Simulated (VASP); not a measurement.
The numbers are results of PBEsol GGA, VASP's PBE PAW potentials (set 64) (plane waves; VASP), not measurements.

A VASP calculation is set up with these files.

POSCAR:
```
K2S
1.0
  0.0000000000   3.6674286000   3.6674286000
  3.6674286000   0.0000000000   3.6674286000
  3.6674286000   3.6674286000   0.0000000000
K S
2 1
Cartesian
  1.8337143000   1.6337142998   1.8337143000
  5.5011429000   5.5011429000   5.5011429000
  0.0000000000   0.0000000000   0.0000000000
```

KPOINTS:
```
Automatic mesh
0
Gamma
6 6 6
0 0 0
```

### INCAR
```
! general
SYSTEM = K2S
PREC   = Accurate
ENCUT  = 480   ! plane-wave cut-off (eV)
LREAL  = .False.   ! projection in real space or not
LASPH  = .True.

! electronic loop
EDIFF  = 1E-7   ! SCF stop (eV)
NELM   = 100   ! most electronic steps
ALGO   = Normal   ! blocked Davidson

! smearing
ISMEAR = 0   ! Gaussian
SIGMA  = 0.05   ! width (eV)

! functional
GGA    = PS   ! PBEsol

! ions
ISIF   = 2   ! forces and stress, cell fixed

! output
LWAVE  = .False.
LCHARG = .False.
```

POTCAR, in this order: K_sv S (PBE.64 set). Program: vasp_std.

The resulting files:

**OSZICAR**
```
       N       E                     dE             d eps       ncg     rms          rms(c)
DAV:   1     0.149479911270E+03    0.14948E+03   -0.10715E+04  1472   0.122E+03
DAV:   2    -0.633566487288E+00   -0.15011E+03   -0.14778E+03  1776   0.330E+02
DAV:   3    -0.109443218578E+02   -0.10311E+02   -0.10294E+02  2840   0.690E+01
DAV:   4    -0.111617581628E+02   -0.21744E+00   -0.21740E+00  2048   0.950E+00
DAV:   5    -0.111726000883E+02   -0.10842E-01   -0.10842E-01  2488   0.131E+00    0.538E+00
DAV:   6    -0.990239823745E+01    0.12702E+01   -0.39049E+00  1704   0.889E+00    0.487E+00
DAV:   7    -0.982224693313E+01    0.80151E-01   -0.98265E-01  1856   0.388E+00    0.363E+00
DAV:   8    -0.983775836702E+01   -0.15511E-01   -0.27478E-01  1640   0.240E+00    0.892E-01
DAV:   9    -0.982439707178E+01    0.13361E-01   -0.87809E-02  1832   0.103E+00    0.481E-01
DAV:  10    -0.982800904981E+01   -0.36120E-02   -0.64593E-03  1600   0.405E-01    0.104E-01
DAV:  11    -0.982806497503E+01   -0.55925E-04   -0.16023E-03  2168   0.145E-01    0.880E-02
DAV:  12    -0.982825776938E+01   -0.19279E-03   -0.39786E-04  1576   0.850E-02    0.404E-02
DAV:  13    -0.982826637065E+01   -0.86013E-05   -0.27786E-05  2176   0.211E-02    0.507E-03
DAV:  14    -0.982826657425E+01   -0.20360E-06   -0.22775E-06  1624   0.677E-03    0.429E-03
DAV:  15    -0.982826656077E+01    0.13481E-07   -0.17322E-07  1800   0.339E-03
   1 F= -.98282666E+01 E0= -.98282666E+01  d E =-.465673E-18
```

### OUTCAR
```
------------------------ aborting loop because EDIFF is reached ----------------------------------------
  FORCE on cell =-STRESS in cart. coord.  units (eV):
  Direction    XX          YY          ZZ          XY          YZ          ZX
  --------------------------------------------------------------------------------------
  Total        0.1259697      0.1234377      0.1259697     -0.0000000      0.0000000      0.3071244
  in kB        2.0457934      2.0046717      2.0457934     -0.0000000      0.0000000      4.9878108
  external PRESSURE =       2.0320862 kB  Pullay stress =       0.0000000 kB
  volume of cell :       98.65
      direct lattice vectors                 reciprocal lattice vectors
     0.000000000  3.667428600  3.667428600    -0.136335306  0.136335306  0.136335306
     3.667428600  0.000000000  3.667428600     0.136335306 -0.136335306  0.136335306
     3.667428600  3.667428600  0.000000000     0.136335306  0.136335306 -0.136335306
 POSITION                                       TOTAL-FORCE (eV/Angst)
 -----------------------------------------------------------------------------------
      1.83371      1.63371      1.83371         0.000000      0.353441      0.000000
      5.50114      5.50114      5.50114         0.000000     -0.121391      0.000000
      0.00000      0.00000      0.00000         0.000000     -0.232050      0.000000
 -----------------------------------------------------------------------------------
    total drift:                               -0.000000     -0.000489     -0.000000
  FREE ENERGIE OF THE ION-ELECTRON SYSTEM (eV)
  ---------------------------------------------------
  free  energy   TOTEN  =        -9.8282665608 eV

  energy  without entropy=       -9.8282665608  energy(sigma->0) =       -9.82826656
```
(Selected blocks of OUTCAR.)

The compound is K2S in the antifluorite structure. This cell was strained or had an atom moved on purpose.
